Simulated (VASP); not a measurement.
Input:

```
PtS2
1.0
    1.77032    -3.06628     0.00000
    1.77032     3.06628     0.00000
    0.00000     0.00000     4.29635
Pt S
1 2
Direct
  0.00000   0.00000   0.00000
  0.33333   0.66667   0.27505
  0.66667   0.33333   0.72495
```

These are LDA (Ceperley-Alder, Perdew-Zunger), VASP's LDA PAW potentials (set 64) (plane waves; VASP) values and carry that method's errors. Settings: 500 eV cut-off, 10×10×7 Γ-centred mesh, first-order Methfessel-Paxton smearing of 0.10 eV, potentials Pt S.

The starting cell is already compressed, to a pressure of about 5 GPa. Energy and stress use the plane-wave basis of the starting cell.

Problem. The ions, cell shape and volume at an external pressure of 10.0 GPa are relaxed. Give the cell that the relaxation ends in.

Solution. 
```
PtS2
1.0
    1.75790    -3.04478     0.00000
    1.75790     3.04478     0.00000
    0.00000     0.00000     4.18679
Pt S
1 2
Direct
  0.00000   0.00000   0.00000
  0.33333   0.66667   0.28169
  0.66667   0.33333   0.71831
```
Space group P-3m1 (164), at a tolerance of 0.03 Å.

Problem. How do energy and volume change from the first to the last step?

Solution. The energy (σ→0) changes by +28.3 meV/atom and the volume by -3.9 %, in 8 ionic steps.

The compound is PtS2 in the 1T layered structure. This run relaxes it under an external pressure of 10 GPa. Symmetry was kept, so distortions that lower it aren't found.
